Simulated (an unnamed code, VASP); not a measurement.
# Cross-check of AlAs between VASP and the unnamed code

Wanted: the spread between two codes on one cell, functional and k mesh. The cell is taken from a series of runs on this material, whose earlier steps may have relaxed, scaled, displaced or heated it; both programs get it as it stands.

Calculated with the unnamed code; plane waves, with VASP 6.6.1 beside it; LDA.

## Step 1: The starting structure

Symmetry: F-43m, No. 216, cubic system. The conventional cell has a = 5.629 Å, b = 5.629 Å, c = 5.629 Å, α = 90.00°, β = 90.00°, γ = 90.00°. Nearest to Al lie 4 As at 2.44 Å. As has 4 Al at 2.44 Å nearest. Farther neighbours are not listed.

## Step 2: unnamed code: zone-centre phonons, LDA

The unnamed code runs on its PAW soft_1 files.

Second derivatives magnify differences that forces hide, and they need a tight electronic threshold.

input.yaml reads:

```yaml
crystal:
  lattice:
    - [5.6289683391, 0.0, 0.0]
    - [0.0, 5.6289683391, 0.0]
    - [0.0, 0.0, 5.6289683391]
  atoms:
    - { symbol: Al, position: [0.0, 0.0, 0.0] }
    - { symbol: Al, position: [0.5, 0.5, 0.0] }
    - { symbol: Al, position: [0.5, 0.0, 0.5] }
    - { symbol: Al, position: [0.0, 0.5, 0.5] }
    - { symbol: As, position: [0.25, 0.25, 0.25] }
    - { symbol: As, position: [0.75, 0.75, 0.25] }
    - { symbol: As, position: [0.75, 0.25, 0.75] }
    - { symbol: As, position: [0.25, 0.75, 0.75] }
kpoints:
  mp_grid: { grid: [6, 6, 6] }
hamiltonian:
  xc: lda
  pseudopotentials: { kind: paw, paw: { folder: soft_1 }, xc_functional: pbe }
scf:
  occupations: { method: fixed }
output:
  eigenvalues: true
phonons:
  method: dfpt
  dielectric: true
  rigid_motions: translations
```

Run with:

```sh
$ dft run input.yaml --threads 4 --pin off --max-ram 16384MiB --backend cpu --events-out ev --progress --plain --runs-dir out
```

Numbers of over 12 decimals in the logs are rounded to 6 here.

Output:

```text
Engine: dft, aarch64-unknown-linux-gnu
Pseudopotentials: kind: paw
Pseudopotential: Al, paw, valence charge 3, recommended cutoff 420 eV (normal), soft_1/Al.paw
Pseudopotential: As, paw, valence charge 15, recommended cutoff 420 eV (normal), soft_1/As.paw
Functional definition: SPW92
  exchange = slater_x
  correlation = pw_c
Crystal: 8 atoms, lattice volume = 178.355 Å³
Basis set: ecut = 420 eV, 3431 PW (Γ), exchange–correlation on 80×80×80 points (8 copies of the dense FFT grid, shifted against one another)
Bands: 44, of which v1, the nominal top of the filled ones, is band 36 counted from 1 (35 counted from 0)
Symmetry: 96 space group operations
k-points: 68 of 216 (irreducible under 2 space group operations, time reversal used)
Non-local potential: Al, projectors of the file, l = 0: 2, l = 1: 2, l = 2: 1
Non-local potential: As, projectors of the file, l = 0: 2, l = 1: 2, l = 2: 3, l = 3: 1
PAW form: soft (Blöchl's): semilocal exchange-correlation on the pseudo side does not see the compensation charge
PAW frozen core: Al, regenerated for the run's functional, and the local potential with it (the file was generated under x = pbe(κ = 0.804, μ = 0.219515), c = pbe(β = 0.066725))
PAW frozen core: As, regenerated for the run's functional, and the local potential with it (the file was generated under x = pbe(κ = 0.804, μ = 0.219515), c = pbe(β = 0.066725))
PAW one-centre angular grid: Al, 110 points (default); XC on 64 Gauss nodes
PAW one-centre angular grid: As, 590 points (default); XC on 64 Gauss nodes
Initial density: superposition of atomic densities (chi_scale 0.1, normalization cell, long waves kept (reshape's long-wave potential 0.00 eV rms))
Initial wavefunctions: pseudopotential atomic-orbital guess
Functional: x = slater, c = lda
SCF iter   1: F=—  HF=-21151.041346 eV  |F-HF|=—  |Δ(HF+E_count)|=         —  Δρ=3.80e-2  dr2=3.08e0  ethr=3.10e-3  ⟨swp⟩=4.5  Hψ=10176  notcnv=0  defer=308
preconditioner: auto → Resta (q_TF=auto, 2.345 Å⁻¹)  ε∞=4.2  [insulator: Δε(μ)=1.888 eV  Ē_g=8.736 eV  n_scr=32 (ndim 8)  ℏωp=15.7 eV  f_vac=0.000  ε∞_Penn≈4.2]
SCF iter   2: F=—  HF=-21150.285341 eV  |F-HF|=—  |Δ(HF+E_count)|=   7.56e-1  Δρ=2.15e-2  dr2=9.26e-1  ethr=3.10e-3  ⟨swp⟩=2.0  Hψ=3725  notcnv=0  defer=355
SCF iter   3: F=—  HF=-21150.003094 eV  |F-HF|=—  |Δ(HF+E_count)|=   2.82e-1  Δρ=2.96e-3  dr2=2.12e-2  ethr=1.29e-3  ⟨swp⟩=3.0  Hψ=5433  notcnv=0  defer=351
SCF iter   4: F=—  HF=-21149.982632 eV  |F-HF|=—  |Δ(HF+E_count)|=   2.05e-2  Δρ=1.60e-3  dr2=4.62e-3  ethr=2.94e-5  ⟨swp⟩=3.0  Hψ=5574  notcnv=0  defer=367
SCF iter   5: F=—  HF=-21149.983389 eV  |F-HF|=—  |Δ(HF+E_count)|=   7.57e-4  Δρ=3.01e-4  dr2=2.33e-4  ethr=6.42e-6  ⟨swp⟩=2.0  Hψ=2963  notcnv=0  defer=367
SCF iter   6: F=—  HF=-21149.983474 eV  |F-HF|=—  |Δ(HF+E_count)|=   8.53e-5  Δρ=6.29e-5  dr2=5.29e-6  ethr=3.23e-7  ⟨swp⟩=3.0  Hψ=5234  notcnv=0  defer=290
SCF iter   7: F=—  HF=-21149.983472 eV  |F-HF|=—  |Δ(HF+E_count)|=   2.40e-6  Δρ=7.19e-6  dr2=8.70e-8  ethr=7.34e-9  ⟨swp⟩=3.0  Hψ=5546  notcnv=0  defer=234
SCF iter   8: F=—  HF=-21149.983472 eV  |F-HF|=—  |Δ(HF+E_count)|=   1.94e-8  Δρ=1.74e-6  dr2=8.97e-9  ethr=1.21e-10  ⟨swp⟩=2.9  Hψ=5404  notcnv=0  defer=234
SCF iter   9: F=—  HF=-21149.983472 eV  |F-HF|=—  |Δ(HF+E_count)|=   1.62e-9  Δρ=3.19e-7  dr2=2.65e-10  ethr=1.25e-11  ⟨swp⟩=2.1  Hψ=3334  notcnv=0  defer=234
SCF iter  10: F=-21149.983472 eV  HF=-21149.983472 eV  |F-HF|=1.09e-11  |Δ(HF+E_count)|=  7.64e-11  Δρ=3.77e-8  dr2=1.77e-12  ethr=1.00e-12  ⟨swp⟩=13.4  Hψ=16671  notcnv=0
SCF 1 converged in 10 iterations: F = -21149.983472 eV  dr2 = 1.77e-12
  greatest PAW one-centre occupation: 0.999 electrons in one spin orbital (limit 2), on the As atom at site 7 (counted from 0), in its partial waves of l = 2
DFPT response loops at Γ: preconditioner auto → Resta (q_TF=auto, 2.345 Å⁻¹)  ε∞=6.7 (no band partly filled); β = 1.00, the filter's whole step (`scf.mixing.beta` (0.50) is not read by the response loops at its default; to damp them type it under 1.00, their step now; it binds the ground state too); Broyden in place of MSR1
── the response to a field inside a basis, on 6×6×6 k-points: an SCF that follows is theirs, and a resumed run solves both again ──
Bands: 37, of which v1, the nominal top of the filled ones, is band 36 counted from 1 (35 counted from 0)
k-points: 10 of 216 (time reversal used)
Initial density: handed on by an earlier stage of this run
Initial wavefunctions: pseudopotential atomic-orbital guess (no wavefunctions were taken with the density)
Eigensolver: Dense (10 Hₖ)
SCF iter   1: F=—  HF=-21149.856914 eV  |F-HF|=—  |Δ(HF+E_count)|=         —  Δρ=1.92e-4  dr2=3.86e-5  ethr=1.00e-1
preconditioner: auto → Resta (q_TF=auto, 2.345 Å⁻¹)  ε∞=5.7  [insulator: Δε(μ)=1.654 eV  Ē_g=7.291 eV  n_scr=32 (ndim 8)  ℏωp=15.7 eV  f_vac=0.001  ε∞_Penn≈5.7]
SCF iter   2: F=—  HF=-21149.856906 eV  |F-HF|=—  |Δ(HF+E_count)|=   8.11e-6  Δρ=1.13e-4  dr2=1.37e-5  ethr=5.36e-8
SCF iter   3: F=—  HF=-21149.856907 eV  |F-HF|=—  |Δ(HF+E_count)|=   1.15e-6  Δρ=2.70e-5  dr2=9.34e-7  ethr=1.90e-8
SCF iter   4: F=-21149.856907 eV  HF=-21149.856907 eV  |F-HF|=2.49e-8  |Δ(HF+E_count)|=   3.37e-8  Δρ=7.10e-6  dr2=9.41e-8  ethr=1.30e-9
SCF 1 converged in 4 iterations: F = -21149.856907 eV  dr2 = 9.41e-8
DFPT response loops at Γ: preconditioner auto → Resta (q_TF=auto, 2.345 Å⁻¹)  ε∞=6.0 (no band partly filled); β = 1.00, the filter's whole step (`scf.mixing.beta` (0.50) is not read by the response loops at its default; to damp them type it under 1.00, their step now; it binds the ground state too); Broyden in place of MSR1
WARN: field response: ε∞ stands inside a basis, on 6×6×6 points; the force constants stand on the 6×6×6 k-mesh, whose period is 10.70 times the interband length at k = (0.0000, 0.0000, 0.0000), direct gap 1.325 eV, under 14: take them and everything formed from them as unconverged, and compare with a denser kpoints.mp_grid
SCF converged after 10 iterations
Free energy (F): -21149.983472 eV
Harris-Foulkes:  -21149.983472 eV  (|F-HF|=1.09e-11)
Internal energy: -21149.983472 eV  (E = F + TS)
E sigma→0 (E₀):  -21149.983472 eV
Fermi energy:    6.043455 eV
--- Per-component energies (eV) ---
  E_band       = -1097.235371
  E_kinetic    = 487.202720
  E_local      = -9494.923133  (includes V_loc(G=0)·N_el)
  E_nonlocal   = -1515.512908
  E_hartree    = 5165.446008
  E_xc         = -431.958576
  E_vxc        = -415.917462  (∫ρ·V_xc dr)
  E_paw        = -9510.474901  (= ΣΔE_a)
  E_vpaw       = -488.976612  (= ΣTr[D̂ρ^β])
  E_aug_tail   = -0.000067  (compensation charges beyond the density's cutoff)
  E_ewald      = -5858.286396
  E_core_change = 8.523783  (= ΣΔE_core)
  E_smearing   = -0.000000  (= −TS)
  E_closure    = 0.000000  (closes the sum)
  Σ components = -21149.983472   (vs F -21149.983472, Δ=0.00e0)
--- Band table (eV; the first three rows and the last of 68) ---
  k-point 0: bands = [... 32 lower, 3.8406, 6.0435, 6.0435, 6.0435, 7.3684, 7.3684, 7.3684, 8.0274, ... 4 higher]
  k-point 1: bands = [... 32 lower, 3.9387, 5.2520, 5.7929, 5.7929, 7.5247, 7.8909, 7.8909, 8.4344, ... 4 higher]
  k-point 2: bands = [... 32 lower, 4.2267, 4.2267, 5.2480, 5.2480, 7.9522, 8.9699, 9.1417, 9.1417, ... 4 higher]
  k-point 67: bands = [... 32 lower, 5.2127, 5.2127, 5.2127, 5.2127, 8.1273, 8.1273, 8.1273, 8.1273, ... 4 higher]
--- Phonons (Γ-DFPT): 2 representative perturbations + reference, on 68 of 216 k-points (Σ response iterations 6) ---
  k mesh reduced under 2 symmetry operations, with k and −k counted as one. Each operation leaves every solved perturbation unchanged. A smaller set is not considered because the run solves the response to a homogeneous field
  ASR residual: 1.901e-5 → 0.000e0 eV/Å²; symmetrization residual: 2.909e-6 eV/Å²
  ASR residual per site (eV/Å²): 2.48e-6 2.48e-6 2.48e-6 2.48e-6 1.90e-5 1.90e-5 1.90e-5 1.90e-5
  Γ frequencies (cm⁻¹): 0.00 0.00 0.00 94.48 94.48 94.48 94.48 94.48 94.48 213.10 213.10 213.10 331.84 331.84 331.84 331.84 331.84 331.84 358.33 358.33 358.33 388.69 388.69 388.69
  ε∞ (high-frequency dielectric tensor):
        9.449508     0.000000     0.000000
        0.000000     9.449508    -0.000000
        0.000000    -0.000000     9.449508
  ε⁰ (static dielectric tensor: ions relaxed, cell fixed):
       11.451402     0.000000     0.000000
        0.000000    11.451402    -0.000000
        0.000000    -0.000000    11.451402
  ε⁰ − ε∞ (ionic part):
        2.001894    -0.000000     0.000000
       -0.000000     2.001894    -0.000000
        0.000000    -0.000000     2.001894
  softest optical mode at Γ: 94.48 cm⁻¹; the repairs (sum rule, projections) moved no ω² at Γ by more than (0.88 cm⁻¹)²
  Born effective charges Z* (e; rows j = field, columns β = displacement):
    site 0:
         2.14958   -0.00000    0.00000
        -0.00000    2.14958   -0.00000
        -0.00000    0.00000    2.14958
    site 1:
         2.14958   -0.00000    0.00000
        -0.00000    2.14958    0.00000
         0.00000   -0.00000    2.14958
    site 2:
         2.14958    0.00000    0.00000
         0.00000    2.14958    0.00000
         0.00000    0.00000    2.14958
    site 3:
         2.14958   -0.00000    0.00000
         0.00000    2.14958    0.00000
        -0.00000   -0.00000    2.14958
    site 4:
        -2.14958    0.00000   -0.00000
         0.00000   -2.14958    0.00000
         0.00000    0.00000   -2.14958
    site 5:
[...]
site 6:
[...]
site 7:
[...]
Z* charge neutrality: 2.316e-2 e pre-enforcement
  solved inside a basis spanned on kpoints, on 6×6×6 k-points, its susceptibility summed on 10×10×10: ε∞ is read to err by 3.3e-2, Z* by 2.1e-2 e (field_mesh: kpoints solves on kpoints); Z* is corrected for what the basis lacks
  optical modes at Γ without the LO–TO term, one row a degenerate level:
      ω (cm⁻¹)  modes    IR ((D/Å)²/amu)
[...]
optical modes at Γ + LO–TO along q̂ = [1.0000, 0.0000, 0.0000]:
      ω (cm⁻¹)  modes    IR ((D/Å)²/amu)
[...]
optical modes at Γ + LO–TO along q̂ = [0.0000, 1.0000, 0.0000]:
      ω (cm⁻¹)  modes    IR ((D/Å)²/amu)
[...]
388.69      3             0.0000
        394.47      1            21.4953
  optical modes at Γ + LO–TO along q̂ = [0.0000, 0.0000, 1.0000]:
      ω (cm⁻¹)  modes    IR ((D/Å)²/amu)
         94.48      6             0.0000
        213.10      3             0.0000
        331.84      6             0.0000
        358.33      2            42.9905
        388.69      3             0.0000
        394.47      1            21.4953
```

It took 81 s on 4 threads of Arm Neoverse V2, shared host; peak memory 2.4 GiB.

In the SCF lines HF is the Harris–Foulkes energy and dr2 the Hartree energy of the density residual, in eV; the loop may stop once dr2 is under the threshold and the program's other checks hold. Hψ counts applications of the Hamiltonian.

[end of part 1 of 3]

[Lines on the potential files, build, host, timing and source positions are cut from VASP's logs without a mark.]

[Logs are printed without paths, hosts, clocks, repeated set-up lines and the standing remarks that a program may print on its own settings, such as how far it seeks lower states.]

[Hosts, paths, dates, database ids (printed as entryN), source tags and the programs' standing remarks are cut or masked in the printed files.]

[VASP runs that did not converge can be left out without a line of their own.]
